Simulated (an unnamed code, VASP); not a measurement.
# Cross-check of SnSe2 between VASP and the unnamed code

One calculation is typed for both programs; each brings its own data sets. How far apart do they land? The cell is taken from a series of runs on this material, whose earlier steps may have relaxed, scaled, displaced or heated it; both programs get it as it stands.

Calculated with the unnamed code; plane waves, with VASP 6.6.1 beside it; PBE.

### 1. Set-up

The cell holds 3 atoms: 1 Sn and 2 Se. Its edges and angles: a = 3.868 Å, b = 3.956 Å, c = 29.927 Å, α = 90.0°, β = 90.0°, γ = 119.3°. Vacuum lies along c.

### 2. The unnamed code: zone-centre phonons, PBE, pair 1

The unnamed code runs on its PAW soft_1 files.

Second derivatives magnify differences that forces hide, and they need a tight electronic threshold.

Contents of input.yaml:

```yaml
crystal:
  lattice:
    - [3.8683279779, 0.0, 0.0]
    - [-1.9341639889, 3.450572408, 0.0]
    - [0.0, 0.0, 29.9272]
  atoms:
    - { symbol: Sn, position: [0.0, 0.0, 0.3341441899] }
    - { symbol: Se, position: [0.3333647631, 0.6667295263, 0.3868187161] }
    - { symbol: Se, position: [0.6666352369, 0.3332704737, 0.2814696637] }
  periodic: [true, true, false]
kpoints:
  mp_grid: { grid: [9, 9, 1] }
hamiltonian:
  xc: pbe
  pseudopotentials: { kind: paw, paw: { folder: soft_1 } }
scf:
  occupations: { method: fixed }
output:
  eigenvalues: true
phonons:
  method: dfpt
```

Run with:

```bash
$ dft run input.yaml --threads 4 --pin off --max-ram 16384MiB --backend cpu --events-out ev --progress --plain --runs-dir out
```

Numbers of over 12 decimals in the logs are rounded to 6 here.

What it wrote:

```text
Warning: crystal.symmetry: narrowed to the stabiliser of the run's FFT grids — unitary ops 4 → 2. A phonons.method: dfpt run fills in the rows of the dynamical matrix that it does not solve by its symmetry operations, which is exact only for operations that map its FFT grids onto themselves: filled in by any other, the frequencies could depend on the order in which like atoms are typed, or, by more than the grids' own error, on where the crystal sits among the grids' points. Excluded: 2 operations. The run can therefore solve more perturbations, solve them on more k-points, or both, and cost more. [rest of the remark cut]
Engine: dft, aarch64-unknown-linux-gnu
Pseudopotentials: kind: paw
Pseudopotential: Sn, paw, valence charge 14, recommended cutoff 420 eV (normal), soft_1/Sn.paw
Pseudopotential: Se, paw, valence charge 16, recommended cutoff 420 eV (normal), soft_1/Se.paw
Functional definition: PBE
  parameter kappa = 0.804
  parameter beta = 0.066725
  exchange = pbe_x(kappa = kappa, mu = beta*pi^2/3)
  correlation = pbe_c(beta = beta)
Crystal: 3 atoms, lattice volume = 399.467 Å³
Basis set: ecut = 420 eV, 7897 PW (Γ), exchange–correlation on 54×54×432 points (8 copies of the dense FFT grid, shifted against one another)
Bands: 28, of which v1, the nominal top of the filled ones, is band 23 counted from 1 (22 counted from 0)
Symmetry: 4 space group operations
k-points: 25 of 81 (irreducible under 2 space group operations, time reversal used)
Non-local potential: Sn, projectors of the file, l = 0: 2, l = 1: 2, l = 2: 2, l = 3: 1
Non-local potential: Se, projectors of the file, l = 0: 2, l = 1: 2, l = 2: 3, l = 3: 1
PAW form: soft (Blöchl's): semilocal exchange-correlation on the pseudo side does not see the compensation charge
PAW one-centre angular grid: Sn, 590 points (default); XC on 64 Gauss nodes
PAW one-centre angular grid: Se, 590 points (default); XC on 64 Gauss nodes
Initial density: superposition of atomic densities (neutral atoms: chi_scale 0, normalization atom)
Initial wavefunctions: pseudopotential atomic-orbital guess
Functional: x = pbe(κ = 0.804, μ = 0.219515), c = pbe(β = 0.066725)
iter 1 solved again at ethr=2.38e-3 eV; its pass at ethr=3.10e-3 eV (dr2=1.09e0 eV) is discarded
SCF iter   1: F=—  HF=-16963.756956 eV  |F-HF|=—  |Δ(HF+E_count)|=         —  Δρ=1.32e-2  dr2=1.10e0  ethr=2.38e-3  ⟨swp⟩=1.6  Hψ=3818  notcnv=0  defer=65
preconditioner: auto → Resta (q_TF=auto, 1.903 Å⁻¹)  ε∞=1.4  [insulator: Δε(μ)=1.087 eV  Ē_g=15.589 eV  n_scr=40 (ndim 8)  ℏωp=9.5 eV  f_vac=0.768  ε∞_Penn≈1.4  vacuum switching on, ρ_ref=1.8e-2 e/Å³]
SCF iter   2: F=—  HF=-16963.486666 eV  |F-HF|=—  |Δ(HF+E_count)|=   2.70e-1  Δρ=5.80e-3  dr2=1.65e-1  ethr=2.38e-3  ⟨swp⟩=4.2  Hψ=1222  notcnv=0  defer=74
SCF iter   3: F=—  HF=-16963.464456 eV  |F-HF|=—  |Δ(HF+E_count)|=   2.22e-2  Δρ=3.07e-3  dr2=3.61e-2  ethr=3.59e-4  ⟨swp⟩=4.0  Hψ=1407  notcnv=0  defer=74
SCF iter   4: F=—  HF=-16963.462073 eV  |F-HF|=—  |Δ(HF+E_count)|=   2.38e-3  Δρ=8.95e-4  dr2=2.59e-3  ethr=7.85e-5  ⟨swp⟩=3.2  Hψ=1014  notcnv=0  defer=75
SCF iter   5: F=—  HF=-16963.462354 eV  |F-HF|=—  |Δ(HF+E_count)|=   2.82e-4  Δρ=1.49e-4  dr2=6.69e-5  ethr=5.64e-6  ⟨swp⟩=3.2  Hψ=1174  notcnv=0  defer=75
SCF iter   6: F=—  HF=-16963.462390 eV  |F-HF|=—  |Δ(HF+E_count)|=   3.57e-5  Δρ=4.12e-5  dr2=5.09e-6  ethr=1.46e-7  ⟨swp⟩=3.7  Hψ=1490  notcnv=0  defer=75
SCF iter   7: F=—  HF=-16963.462392 eV  |F-HF|=—  |Δ(HF+E_count)|=   2.52e-6  Δρ=1.09e-5  dr2=2.96e-7  ethr=1.11e-8  ⟨swp⟩=2.8  Hψ=1108  notcnv=0  defer=75
SCF iter   8: F=—  HF=-16963.462433 eV  |F-HF|=—  |Δ(HF+E_count)|=   4.04e-5  Δρ=1.27e-6  dr2=5.09e-9  ethr=6.44e-10  ⟨swp⟩=3.4  Hψ=1419  notcnv=0  defer=74
SCF iter   9: F=—  HF=-16963.462433 eV  |F-HF|=—  |Δ(HF+E_count)|=   5.85e-9  Δρ=2.56e-7  dr2=5.02e-10  ethr=1.11e-11  ⟨swp⟩=3.0  Hψ=1384  notcnv=0  defer=74
SCF iter  10: F=-16963.462433 eV  HF=-16963.462433 eV  |F-HF|=2.91e-11  |Δ(HF+E_count)|=  5.02e-10  Δρ=5.18e-8  dr2=1.18e-11  ethr=1.00e-12  ⟨swp⟩=27.9  Hψ=7002  notcnv=0
SCF 1 converged in 10 iterations: F = -16963.462433 eV  dr2 = 1.18e-11
  greatest PAW one-centre occupation: 1.000 electrons in one spin orbital (limit 2), on the Se atom at site 2 (counted from 0), in its partial waves of l = 2
DFPT response loops at Γ: preconditioner auto → none (the input reference at scf.mixing.eps_inf says where Resta's filter doesn't serve); β = 0.50; Broyden in place of MSR1
SCF converged after 10 iterations
Free energy (F): -16963.462433 eV
Harris-Foulkes:  -16963.462433 eV  (|F-HF|=2.91e-11)
Internal energy: -16963.462433 eV  (E = F + TS)
E sigma→0 (E₀):  -16963.462433 eV
Fermi energy:    -6.112845 eV
--- Per-component energies (eV) ---
  E_band       = -1501.008746
  E_kinetic    = 387.518983
  E_local      = -90717.452304  (includes V_loc(G=0)·N_el)
  E_nonlocal   = -563.653656
  E_hartree    = 45177.276244
  E_xc         = -294.244314
  E_vxc        = -258.673167  (∫ρ·V_xc dr)
  E_paw        = -8631.813596  (= ΣΔE_a)
  E_vpaw       = -703.300819  (= ΣTr[D̂ρ^β])
  E_aug_tail   = -0.000461  (compensation charges beyond the density's cutoff)
  E_ewald      = 37678.906670
  E_smearing   = -0.000000  (= −TS)
  E_closure    = -0.000000  (closes the sum)
  Σ components = -16963.462433   (vs F -16963.462433, Δ=0.00e0)
--- Band table (eV; the first three rows and the last of 25) ---
  k-point 0: bands = [... 19 lower, -6.6735, -6.5972, -6.3502, -6.2067, -4.7671, -3.2404, -1.7624 (-1.7624°), -1.5242, ... 1 higher]
  k-point 1: bands = [... 19 lower, -6.9710, -6.9211, -6.7777, -6.1128, -4.2428, -2.5240, -1.9294, -1.2783, ... 1 higher]
  k-point 2: bands = [... 19 lower, -7.7167, -7.4347, -6.7720, -6.1278, -4.2024, -2.1350, -0.9876 (-0.9876°), -0.7667, ... 1 higher]
  k-point 24: bands = [... 19 lower, -9.1072, -8.0004, -7.1461, -6.4711, -4.3001, -1.4392, -0.6662, -0.4236, ... 1 higher]
  ° read free of the cell's end (the report's vacuum.weakly_bound_levels)
--- Phonons (Γ-DFPT): 9 representative perturbations + reference, on 25 of 81 k-points (Σ response iterations 32) ---
  ASR residual: 4.048e-5 → 0.000e0 eV/Å²; symmetrization residual: 4.394e-5 eV/Å²
  The last average, over the group as it would stand without the narrowing to the FFT grids, took up to 8.180e-6 eV/Å² of the zone centre's force constants
  ASR residual per site (eV/Å²): 4.05e-5 1.50e-5 3.63e-5
  Γ frequencies (cm⁻¹): 0.00 0.00 0.00 102.23 104.50 125.55 139.00 171.43 241.15
  non-analytic LO–TO correction: not included (Born effective charges unavailable; polar crystals: no LO–TO splitting at Γ)
```

Wall time 63 s (4 threads of Arm Neoverse V2, shared host); peak memory 1.4 GiB.

The column dr2 measures how far the density is from self-consistency, as an energy; F and HF (Harris–Foulkes) agree once it is small.

[end of part 1 of 3]

[Lines on the potential files, build, host, timing and source positions are cut from VASP's logs without a mark.]

[Logs are printed without paths, hosts, clocks, repeated set-up lines and the standing remarks that a program may print on its own settings, such as how far it seeks lower states.]

[Hosts, paths, dates, database ids (printed as entryN), source tags and the programs' standing remarks are cut or masked in the printed files.]

[VASP runs that did not converge can be left out without a line of their own.]
